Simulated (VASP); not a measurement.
Data:

```
Sn23O48
1.0
    9.64982     0.00000     0.00000
    0.00000     9.64982     0.00000
    0.00000     0.00000     9.71431
Sn O
23 48
Direct
  0.00000   0.00000   0.00000
  0.25000   0.25000   0.16667
  0.00000   0.00000   0.33333
  0.25000   0.25000   0.50000
  0.00000   0.00000   0.66667
  0.25000   0.25000   0.83333
  0.00000   0.50000   0.00000
  0.25000   0.75000   0.16667
  0.00000   0.50000   0.33333
  0.25000   0.75000   0.50000
  0.00000   0.50000   0.66667
  0.25000   0.75000   0.83333
  0.50000   0.00000   0.00000
  0.75000   0.25000   0.16667
  0.50000   0.00000   0.33333
  0.75000   0.25000   0.50000
  0.50000   0.00000   0.66667
  0.75000   0.25000   0.83333
  0.50400   0.49623   0.99848
  0.75000   0.75000   0.16667
  0.75000   0.75000   0.50000
  0.50282   0.50450   0.66909
  0.75000   0.75000   0.83333
  0.15350   0.15350   0.00000
  0.40350   0.09650   0.16667
  0.09650   0.40350   0.16667
  0.34650   0.34650   0.00000
  0.15350   0.15350   0.33333
  0.40350   0.09650   0.50000
  0.09650   0.40350   0.50000
  0.34991   0.34411   0.32987
  0.15350   0.15350   0.66667
  0.40350   0.09650   0.83333
  0.09650   0.40350   0.83333
  0.34650   0.34650   0.66667
  0.15350   0.65350   0.00000
  0.40094   0.60027   0.16859
  0.09650   0.90350   0.16667
  0.34650   0.84650   0.00000
  0.15350   0.65350   0.33333
  0.40824   0.59952   0.49981
  0.09650   0.90350   0.50000
  0.34650   0.84650   0.33333
  0.15350   0.65350   0.66667
  0.40350   0.59650   0.83333
  0.09650   0.90350   0.83333
  0.34650   0.84650   0.66667
  0.65350   0.15350   0.00000
  0.90350   0.09650   0.16667
  0.60100   0.40300   0.16554
  0.84650   0.34650   0.00000
  0.65350   0.15350   0.33333
  0.90350   0.09650   0.50000
  0.59648   0.40143   0.50228
  0.84650   0.34650   0.33333
  0.65350   0.15350   0.66667
  0.90350   0.09650   0.83333
  0.59650   0.40350   0.83333
  0.84650   0.34650   0.66667
  0.65350   0.65350   0.00000
  0.90350   0.59650   0.16667
  0.59650   0.90350   0.16667
  0.84650   0.84650   0.00000
  0.65125   0.65301   0.33052
  0.90350   0.59650   0.50000
  0.59650   0.90350   0.50000
  0.84650   0.84650   0.33333
  0.65350   0.65350   0.66667
  0.90350   0.59650   0.83333
  0.59650   0.90350   0.83333
  0.84650   0.84650   0.66667
```
Cell charge +2.

All values below come from PBE GGA, VASP's PBE PAW potentials (set 64) (plane waves; VASP 6.6.1). Run with PREC = Normal, LREAL = Auto, ISYM = 0, NELECT = 378.0, EDIFF = 1E-5, 400 eV cut-off, 1×1×1 Γ-centred mesh, Gaussian smearing of 0.050 eV, potentials Sn O.

The cell is charged, with a uniform compensating background. The supercell is sampled at Γ alone, which is coarse: total energies, pressure and levels can be off, energies of defects by several tenths of an eV.

The ions are relaxed. Predict the relaxed structure.

```
Sn23O48
1.0
    9.64982     0.00000     0.00000
    0.00000     9.64982     0.00000
    0.00000     0.00000     9.71431
Sn O
23 48
Direct
  0.00015   0.00004   0.99949
  0.25065   0.25059   0.16681
  0.00026   0.99984   0.33326
  0.25081   0.25068   0.49969
  0.00019   0.00006   0.66697
  0.24986   0.24975   0.83324
  0.00015   0.49998   0.00003
  0.24921   0.75095   0.16766
  0.00014   0.49994   0.33326
  0.24920   0.75086   0.49895
  0.00019   0.49995   0.66651
  0.25128   0.74870   0.83335
  0.50010   0.00005   0.99994
  0.75117   0.24889   0.16772
  0.50000   0.00003   0.33325
  0.75114   0.24896   0.49893
  0.50012   0.99998   0.66650
  0.74890   0.25123   0.83327
  0.50022   0.50002   0.00279
  0.74945   0.74939   0.16680
  0.74945   0.74938   0.49984
  0.50014   0.50018   0.66422
  0.75057   0.75043   0.83336
  0.15319   0.15311   0.00014
  0.40354   0.09682   0.16653
  0.09707   0.40353   0.16661
  0.34657   0.34608   0.99954
  0.15152   0.15189   0.33322
  0.40358   0.09688   0.49996
  0.09738   0.40380   0.49984
  0.34555   0.34411   0.33304
  0.15326   0.15303   0.66628
  0.40214   0.09560   0.83318
  0.09566   0.40196   0.83330
  0.34587   0.34683   0.66695
  0.15202   0.65358   0.99947
  0.39816   0.60164   0.15679
  0.09687   0.90319   0.16564
  0.34651   0.84807   0.99938
  0.15063   0.65505   0.33339
  0.40055   0.60400   0.51033
  0.09696   0.90312   0.50086
  0.34459   0.85003   0.33329
  0.15233   0.65332   0.66708
  0.40374   0.59638   0.83361
  0.09750   0.90259   0.83323
  0.34653   0.84809   0.66724
  0.65371   0.15198   0.99949
  0.90345   0.09674   0.16571
  0.60351   0.39953   0.15654
  0.84838   0.34621   0.99943
  0.65539   0.15019   0.33323
  0.90343   0.09664   0.50075
  0.60137   0.39732   0.51055
  0.85007   0.34451   0.33338
  0.65377   0.15186   0.66716
  0.90275   0.09743   0.83328
  0.59644   0.40356   0.83334
  0.84829   0.34632   0.66713
  0.65389   0.65404   0.99949
  0.90328   0.59658   0.16665
  0.59665   0.90319   0.16660
  0.84710   0.84699   0.00024
  0.65527   0.65536   0.33322
  0.90317   0.59642   0.49989
  0.59672   0.90320   0.49989
  0.84851   0.84826   0.33332
  0.65437   0.65362   0.66724
  0.90476   0.59810   0.83327
  0.59819   0.90452   0.83324
  0.84712   0.84696   0.66636
```
Cell charge +2.

How much energy does the relaxation gain?

The energy (σ→0) changes by -4.9 meV/atom, in 14 ionic steps.

The cell is a supercell with a defect, built from SnO2 (rutile): vac_Sn, charge +2. The run is not spin-polarised, so no state with unpaired spins was tried.
